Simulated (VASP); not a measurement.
# CsBeH3 (a cell with a defect) in VASP: single point with PBE

Aim: the single point of CsBeH3 (a cell with a defect) with PBE.

Everything below comes from runs of VASP 6.6.1. Logs are shortened: lines on timing, memory, paths and dates and some standing lists are left out, and cuts for length are marked.

**1. Starting point**

The cell holds a defect, 10 atoms: a = 5.101 Å, b = 5.851 Å, c = 7.718 Å, α = 89.81°, β = 106.98°, γ = 90.10°.

The cell was built by a generator and needn't be a form met in nature.

**2. Single point, PBE, collinear spin, twin_end start**

The input, INCAR:

```
SYSTEM = CsBeH3
ALGO = Normal ; EDIFF = 1E-6
ENCUT = 520 ; GGA = PE
ISIF = 2 ; ISMEAR = -1
ISPIN = 2 ; LASPH = .True.
LCHARG = .False. ; LORBIT = 11
LREAL = .False. ; LWAVE = .False.
MAGMOM = -0.28 -0.19 0 0 -0.19 0.04 0.02 0.01 -0.02 -0.01 ; NBANDS = 29
NELECT = 27.0 ; NELM = 150
PREC = Accurate ; SIGMA = 0.1
```

The input, KPOINTS:

```
Automatic mesh
0
Gamma
  4 3 3
  0 0.5 0
```

The input, POSCAR:

```
CsBeH3
1.0
    5.1005240000     -0.0045550000      0.0579600000
   -0.0053050000      5.8507010000      0.0082510000
   -2.3372200000      0.0125360000      7.3558450000
H Be Cs
6 2 2
Direct
    0.9042830000      0.2403300000      0.6487940000
    0.6960610000      0.4578690000      0.8179880000
    0.3186340000      0.9413650000      0.1707090000
    0.3093220000      0.5472810000      0.1646190000
    0.6933450000      0.0519110000      0.8205520000
    0.7542940000      0.2485720000      0.7631660000
    0.0960070000      0.7453900000      0.3633530000
    0.2434760000      0.7482260000      0.2359980000
    0.1871610000      0.7514100000      0.7765420000
    0.8158810000      0.2546960000      0.2288280000
```

Potentials or basis: VASP PAW PBE potentials, release 64 (H, Be, Cs_sv).

Command:

```sh
cat potpaw_PBE.64/H/POTCAR potpaw_PBE.64/Be/POTCAR potpaw_PBE.64/Cs_sv/POTCAR > POTCAR
mpirun -np 1 vasp_std > vasp.out
```

OUTCAR:

```text
SYSTEM = CsBeH3
   EDIFF = 1E-6
   ENCUT = 520
   GGA = PE
   ISIF = 2
   ISMEAR = -1
   ISPIN = 2
   LASPH = .True.
   LORBIT = 11
   LREAL = .False.
   NELECT = 27.0
   NELM = 150
   PREC = Accurate

 ion  position               nearest neighbor table
   1  0.904  0.240  0.649-
   2  0.696  0.458  0.818-
   3  0.319  0.941  0.171-   8 1.34
   4  0.309  0.547  0.165-   8 1.38
   5  0.693  0.052  0.821-
   6  0.754  0.249  0.763-
   7  0.096  0.745  0.363-   8 1.40
   8  0.243  0.748  0.236-   3 1.34   4 1.38   7 1.40
   9  0.187  0.751  0.777-
  10  0.816  0.255  0.229-

  LATTYP: Found a triclinic cell.
 ALAT       =     7.7182387980
 B/A-ratio  =     0.6608833274
 C/A-ratio  =     0.7580368237
 COS(alpha) =     0.0017836306
 COS(beta)  =     0.0032428165
 COS(gamma) =     0.2919702845

  Lattice vectors:

 A1 = (   2.3372200000,  -0.0125360000,  -7.3558450000)
 A2 = (   5.1005240000,  -0.0045550000,   0.0579600000)
 A3 = (   0.0053050000,  -5.8507010000,  -0.0082510000)

Analysis of symmetry for initial positions (statically):
=====================================================================
 Subroutine PRICEL returns:
 Original cell was already a primitive cell.

 Routine SETGRP: Setting up the symmetry group for a
 triclinic supercell.

 Subroutine GETGRP returns: Found  1 space group operations
 (whereof  1 operations were pure point group operations)
 out of a pool of  2 trial point group operations.

The static configuration has the point symmetry C_1 .

Analysis of symmetry for dynamics (positions and initial velocities):
=====================================================================
 Subroutine PRICEL returns:
 Original cell was already a primitive cell.

 Routine SETGRP: Setting up the symmetry group for a
 triclinic supercell.

 Subroutine GETGRP returns: Found  1 space group operations
 (whereof  1 operations were pure point group operations)
 out of a pool of  2 trial point group operations.

The dynamic configuration has the point symmetry C_1 .

Analysis of structural, dynamic, and magnetic symmetry:
[... 162 lines left out ...]
  ---------------------------------------------------
  ext. energy  EPLUGINS =         0.00000000
  ---------------------------------------------------
  free energy    TOTEN  =       -19.12712601 eV

  energy without entropy =      -19.02594907  energy(sigma->0) =      -19.07653754

 E-fermi :  -0.6759     XC(G=0):  -6.4716

 val. band max:       -0.7029960276   @ k =   0.5000   0.5000   0.0000
 cond. band min:      -0.6509754995   @ k =   0.5000  -0.1667   0.3333
 fundamental gap:      0.0520205281
 Fermi energy:        -0.6758982108

 spin component 1

 k-point     1 :      -0.0000    0.1667    0.0000
  band No.  band energies     occupation
      1     -21.8671      1.00000
      2     -21.6971      1.00000
      3      -9.0367      1.00000
      4      -8.8269      1.00000
      5      -8.6710      1.00000
      6      -8.6049      1.00000
[... 521 lines left out ...]
     24       5.7413      0.00000
     25       6.0086      0.00000
 Fermi energy:        -0.6758982108

 spin component 2

 k-point     1 :      -0.0000    0.1667    0.0000
  band No.  band energies     occupation
      1     -21.8781      1.00000
      2     -21.7030      1.00000
      3      -9.0370      1.00000
      4      -8.8402      1.00000
      5      -8.6956      1.00000
      6      -8.6235      1.00000
[... 521 lines left out ...]
     24       5.5733      0.00000
     25       5.9894      0.00000
 [bands above 25 left out]

------------------------ aborting loop because EDIFF is reached ----------------------------------------

  FORCE on cell =-STRESS in cart. coord.  units (eV):
  Direction    XX          YY          ZZ          XY          YZ          ZX
  --------------------------------------------------------------------------------------
  -------------------------------------------------------------------------------------
  Total        5.7273514     -2.8958317      5.4036930      0.4729816     -0.2162573     -8.3223863
  in kB       41.6528888    -21.0603027     39.2990420      3.4398187     -1.5727588    -60.5256089
  external PRESSURE =      19.9638760 kB  Pullay stress =       0.0000000 kB

 VOLUME and BASIS-vectors are now :
 -----------------------------------------------------------------------------
  energy-cutoff  :      520.00
  volume of cell :      220.30
      direct lattice vectors                 reciprocal lattice vectors
     5.100524000 -0.004555000  0.057960000     0.195353025  0.000089597  0.062070622
    -0.005305000  5.850701000  0.008251000     0.000155388  0.170920172 -0.000241913
    -2.337220000  0.012536000  7.355845000    -0.001539448 -0.000192426  0.135457501

 POSITION                                       TOTAL-FORCE (eV/Angst)
 -----------------------------------------------------------------------------------
      3.09467      1.41011      4.82682        -0.682768      0.021680      0.546111
      1.63603      2.68594      6.06111         0.391810     -0.698512     -0.297503
      1.22122      5.50833      1.28194        -0.019823      0.509295     -0.035684
      1.19005      3.20263      1.23336        -0.255924     -0.010203      0.185469
      1.61834      0.31084      6.07647         0.517161      0.858055     -0.403082
      2.06229      1.46045      5.65950        -0.152999     -0.160763      0.249423
     -0.36350      4.36517      2.68448        -9.783562     -0.090549      8.576029
      0.68631      4.37950      1.75625        10.303034     -0.305070     -8.917337
     -0.86432      4.40516      5.72917        -0.098064     -0.014223      0.462648
      3.62525      1.48930      1.73261        -0.218866     -0.109710     -0.366074
 -----------------------------------------------------------------------------------
    total drift:                               -0.000874      0.000076      0.001377

  FREE ENERGIE OF THE ION-ELECTRON SYSTEM (eV)
  ---------------------------------------------------
  free  energy   TOTEN  =       -19.1271260096 eV

  energy  without entropy=      -19.0259490675  energy(sigma->0) =      -19.07653754

 total charge

# of ion       s       p       d       tot
------------------------------------------
    1        0.417   0.004   0.000   0.420
    2        0.437   0.003   0.000   0.440
    3        0.555   0.007   0.000   0.562
    4        0.541   0.006   0.000   0.547
    5        0.436   0.003   0.000   0.439
    6        0.391   0.017   0.000   0.408
    7        0.784   0.304   0.000   1.088
    8        0.584   0.912   0.000   1.495
    9        1.838   4.663   0.030   6.530
   10        1.837   4.677   0.028   6.542
--------------------------------------------------
tot          7.819  10.595   0.058  18.471

 magnetization (x)

# of ion       s       p       d       tot
------------------------------------------
    1       -0.244   0.000   0.000  -0.244
    2       -0.165   0.000   0.000  -0.165
    3       -0.003   0.000   0.000  -0.002
    4       -0.003   0.000   0.000  -0.002
    5       -0.176   0.000   0.000  -0.176
    6        0.044  -0.009   0.000   0.035
    7        0.000   0.088   0.000   0.089
    8        0.006   0.056   0.000   0.062
    9        0.000  -0.013  -0.002  -0.015
   10       -0.000  -0.007  -0.000  -0.008
--------------------------------------------------
tot         -0.540   0.116  -0.002  -0.426
```

stdout:

```text
POSCAR found type information on POSCAR H BeCs
 POSCAR found :  3 types and      10 ions
 scaLAPACK will be used
 LDA part: xc-table for (Slater+PW92), standard interpolation
 POSCAR, INCAR and KPOINTS ok, starting setup
 FFT: planning ... GRIDC
 FFT: planning ... GRID_SOFT
 FFT: planning ... GRID
 WAVECAR not read
 entering main loop
 the old and the new charge density differ
 old charge density:    28.00000 new   27.00000
    0.817E+00
```

Run time: 2.7 min. Hardware: 1 thread of Intel Xeon Platinum 8559C (Emerald Rapids), shared host; peak memory 0.51 GiB.

Results:

```yaml
Free_energy: -19.1271 eV
Largest_force: 13.630 eV/Å
Band_gap_on_the_k_mesh: none (metal or under the smearing width)
Net_moment: -1.01 μB per cell
Site_moments: H -0.24, -0.17, -0.00, -0.18, +0.04; Be +0.09, +0.06; Cs -0.01 μB
Valence_electrons_inside_the_program's_atomic_spheres: H 0.42, 0.44, 0.56, 0.55, 0.41; Be 1.09, 1.50; Cs 6.53, 6.54
```

Forces in eV/Å, atoms in the order of the input:
```
H   -0.683  0.022  0.546
H    0.392 -0.699 -0.298
H   -0.020  0.509 -0.036
H   -0.256 -0.010  0.185
H    0.517  0.858 -0.403
H   -0.153 -0.161  0.249
Be  -9.784 -0.091  8.576
Be  10.303 -0.305 -8.917
Cs  -0.098 -0.014  0.463
Cs  -0.219 -0.110 -0.366
```

Levels at points of the mesh, in eV from the Fermi level:
Spin up:
| k point | band 10 | band 11 | band 12 | band 13 | band 14 | band 15 | band 16 | band 17 |
| --- | --- | --- | --- | --- | --- | --- | --- | --- |
| (0.00, 0.50, 0.00) | -4.43 | -2.80 | -1.57 | -0.49 | 0.49 | 0.56 | 0.92 | 2.04 |
| (0.50, 0.50, 0.00) | -4.64 | -2.33 | -1.59 | -0.03 | 0.40 | 0.49 | 0.83 | 1.59 |
Spin down:
```
           k point  band 12  band 13  band 14  band 15  band 16  band 17
(0.00, 0.50, 0.00)    -1.80    -1.52    -1.40     0.77     1.39     2.01
(0.50, 0.50, 0.00)    -1.59    -1.40    -1.24     0.73     1.02     1.58
```

Caveat: the cell carries a net charge on a neutralising background, which shifts energy and pressure; the cell is charged against a uniform background, so pressure and absolute levels hang on convention. The run has no spin-orbit coupling, so splittings on Cs are missing.
